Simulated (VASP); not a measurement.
```
BN
1.0
    2.51216     0.00000     0.00000
   -1.25608     2.17560     0.00000
    0.00000     0.00000    22.06665
B N
2 2
Direct
  0.66667   0.33333   0.41386
  0.33333   0.66667   0.58614
  0.33333   0.66667   0.41386
  0.66667   0.33333   0.58614
```

Level of theory: PBE GGA, VASP's PBE PAW potentials (set 64) (plane waves; VASP 6.6.1). Settings: PREC = Normal, EDIFF = 1E-5, 500 eV cut-off, 12×12×1 Γ-centred mesh, Gaussian smearing of 0.050 eV, potentials B N.

### Question
Estimate the energy per atom (σ→0), band gap (on the k-mesh) with the smallest direct gap where there is one.

### Answer

```
Item                                          Value
-----------------------------------  --------------
band gap (on the k-mesh)                    4.61 eV
smallest direct gap (on the k-mesh)         4.67 eV
energy per atom (σ→0)                -8800 meV/atom
```

Total energies compare only between runs with the same potentials, cut-off and functional.

The cell is a sheet with vacuum, built from BN (hex).
